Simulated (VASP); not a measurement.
Level of theory: PBE GGA with spin-orbit coupling, VASP's PBE PAW potentials (set 64) (plane waves; VASP 6.6.1).

VASP ran on this input.

**KPOINTS**
```
Automatic mesh
0
Gamma
12 12 12
0 0 0
```

POSCAR:
```
HfO2
1
    0.0000000000     2.4725520000     2.4725520000
    2.4725520000     0.0000000000     2.4725520000
    2.4725520000     2.4725520000     0.0000000000
Hf O
1 2
Direct
  0.0000000000   0.0000000000   0.0000000000
  0.7500000000   0.7500000000   0.7500000000
  0.2500000000   0.2500000000   0.2500000000
```

### INCAR
```
ALGO = Normal
EDIFF = 1E-6
ENCUT = 400
GGA = PE
GGA_COMPAT = F
ISIF = 2
ISMEAR = 0
LASPH = T
LCHARG = F
LMAXMIX = 6
LNONCOLLINEAR = T
LORBIT = 11
LREAL = F
LSORBIT = T
LWAVE = F
MAGMOM = 9*0.0
NELM = 100
PREC = Accurate
SIGMA = 0.01
SYSTEM = HfO2
```

POTCAR, in this order: Hf_pv O (PBE.64 set). Program: vasp_ncl.

The resulting files:

### OUTCAR
```
 ion  position               nearest neighbor table
   1  0.000  0.000  0.000-   2 2.14   2 2.14   2 2.14   3 2.14   3 2.14   3 2.14   3 2.14   2 2.14
  LATTYP: Found a face centered cubic cell.
 ALAT       =     4.9451040000
 Subroutine PRICEL returns:
 Original cell was already a primitive cell.
 Subroutine GETGRP returns: Found 48 space group operations
The static configuration has the point symmetry O_h .
The dynamic configuration has the point symmetry O_h .
The overall configuration has the point symmetry O_h .
 Subroutine INISYM returns: Found 48 space group operations
 Subroutine IBZKPT returns following result:
 Found     72 irreducible k-points:

 Following reciprocal coordinates:
            Coordinates               Weight
  0.000000  0.000000  0.000000      1.000000
  0.083333  0.000000  0.000000      8.000000
  0.166667  0.000000  0.000000      8.000000
  0.250000  0.000000  0.000000      8.000000
  0.333333  0.000000  0.000000      8.000000
  0.416667  0.000000  0.000000      8.000000
  0.500000  0.000000  0.000000      4.000000
  0.083333  0.083333  0.000000      6.000000
  0.166667  0.083333  0.000000     24.000000
  0.250000  0.083333  0.000000     24.000000
  0.333333  0.083333  0.000000     24.000000
  0.416667  0.083333  0.000000     24.000000
  0.500000  0.083333  0.000000     24.000000
 -0.416667  0.083333  0.000000     24.000000
 -0.333333  0.083333  0.000000     24.000000
 -0.250000  0.083333  0.000000     24.000000
 -0.166667  0.083333  0.000000     24.000000
 -0.083333  0.083333  0.000000     12.000000
  0.166667  0.166667  0.000000      6.000000
  0.250000  0.166667  0.000000     24.000000
  0.333333  0.166667  0.000000     24.000000
  0.416667  0.166667  0.000000     24.000000
  0.500000  0.166667  0.000000     24.000000
 -0.416667  0.166667  0.000000     24.000000
...
```

File OSZICAR:
```
       N       E                     dE             d eps       ncg     rms          rms(c)
DAV:   1     0.105739715585E+03    0.10574E+03   -0.10874E+04  4352   0.121E+03
DAV:   2    -0.306505123969E+02   -0.13639E+03   -0.13154E+03  5536   0.331E+02
DAV:   3    -0.362926632106E+02   -0.56422E+01   -0.56231E+01  5212   0.625E+01
DAV:   4    -0.363408119824E+02   -0.48149E-01   -0.48131E-01  5574   0.636E+00
DAV:   5    -0.363412167234E+02   -0.40474E-03   -0.40472E-03  5248   0.534E-01    0.622E+01
DAV:   6    -0.308221341591E+02    0.55191E+01   -0.23493E+01  4686   0.395E+01    0.507E+01
DAV:   7    -0.307639931249E+02    0.58141E-01   -0.86556E-01  5488   0.835E+00    0.320E+01
DAV:   8    -0.307451940074E+02    0.18799E-01   -0.10561E-01  5236   0.350E+00    0.112E+01
DAV:   9    -0.307427109033E+02    0.24831E-02   -0.76415E-03  5460   0.722E-01    0.172E+00
DAV:  10    -0.307410217518E+02    0.16892E-02   -0.46658E-03  5004   0.615E-01    0.807E-01
DAV:  11    -0.307410899381E+02   -0.68186E-04   -0.53932E-04  5186   0.219E-01    0.578E-02
DAV:  12    -0.307411281227E+02   -0.38185E-04   -0.45946E-05  5114   0.599E-02    0.117E-01
DAV:  13    -0.307411357013E+02   -0.75785E-05   -0.31801E-05  5510   0.458E-02    0.252E-02
DAV:  14    -0.307411355354E+02    0.16590E-06   -0.47213E-06  4974   0.184E-02
   1 F= -.30741136E+02 E0= -.30741136E+02  d E =-.241440E-11  mag=    -0.0000    -0.0000     0.0000
```

OUTCAR:
```
------------------------ aborting loop because EDIFF is reached ----------------------------------------
  FORCE on cell =-STRESS in cart. coord.  units (eV):
  Direction    XX          YY          ZZ          XY          YZ          ZX
  --------------------------------------------------------------------------------------
  Total        3.0408929      3.0408929      3.0408929      0.0000000      0.0000000      0.0000000
  in kB      161.1556045    161.1556045    161.1556045      0.0000000      0.0000000      0.0000000
  external PRESSURE =     161.1556045 kB  Pullay stress =       0.0000000 kB
  volume of cell :       30.23
      direct lattice vectors                 reciprocal lattice vectors
     0.000000000  2.472552000  2.472552000    -0.202220216  0.202220216  0.202220216
     2.472552000  0.000000000  2.472552000     0.202220216 -0.202220216  0.202220216
     2.472552000  2.472552000  0.000000000     0.202220216  0.202220216 -0.202220216
 POSITION                                       TOTAL-FORCE (eV/Angst)
 -----------------------------------------------------------------------------------
      0.00000      0.00000      0.00000         0.000000      0.000000      0.000000
      3.70883      3.70883      3.70883        -0.000000     -0.000000     -0.000000
      1.23628      1.23628      1.23628         0.000000      0.000000      0.000000
 -----------------------------------------------------------------------------------
    total drift:                                0.000000      0.000000      0.000000
  FREE ENERGIE OF THE ION-ELECTRON SYSTEM (eV)
  ---------------------------------------------------
  free  energy   TOTEN  =       -30.7411355354 eV

  energy  without entropy=      -30.7411355354  energy(sigma->0) =      -30.74113554

 total charge

# of ion       s       p       d       tot
------------------------------------------
    1        0.315   6.718   1.498   8.530
    2        1.592   3.615   0.000   5.206
    3        1.592   3.615   0.000   5.206
--------------------------------------------------
tot          3.498  13.947   1.498  18.943

 magnetization (x)

# of ion       s       p       d       tot
------------------------------------------
    1        0.000   0.000  -0.000  -0.000
    2       -0.000   0.000   0.000   0.000
    3        0.000  -0.000   0.000  -0.000
--------------------------------------------------
tot         -0.000   0.000  -0.000   0.000

 magnetization (y)

# of ion       s       p       d       tot
------------------------------------------
    1        0.000   0.000   0.000   0.000
    2       -0.000   0.000   0.000  -0.000
    3        0.000  -0.000   0.000  -0.000
--------------------------------------------------
tot         -0.000  -0.000   0.000  -0.000

 magnetization (z)

# of ion       s       p       d       tot
------------------------------------------
    1        0.000   0.000   0.000   0.000
    2        0.000  -0.000   0.000  -0.000
    3        0.000  -0.000   0.000  -0.000
--------------------------------------------------
tot          0.000  -0.000   0.000  -0.000

 Ion:    1  E_soc:     -1.2275636

 Ion:    2  E_soc:     -0.0005082

 Ion:    3  E_soc:     -0.0005082
```
(Selected blocks of OUTCAR.)

At this cut-off the stress carries a Pulay error, which pulls relaxed volumes low.

The structure is cubic fluorite HfO2 from a computed database's entry, with its cell scaled; how it stands against other phases isn't given here. The cell was not relaxed at this level and is compressed, which is the main source of the large positive pressure. The run is one of a series of settings (GGA_COMPAT = .FALSE., LNONCOLLINEAR = .TRUE., LSORBIT = .TRUE., MAGMOM = 0.0 0.0 0.0 0.0 0.0 0.0 0.0 0.0 0.0, program vasp_ncl against the base run), some of them coarse on purpose.
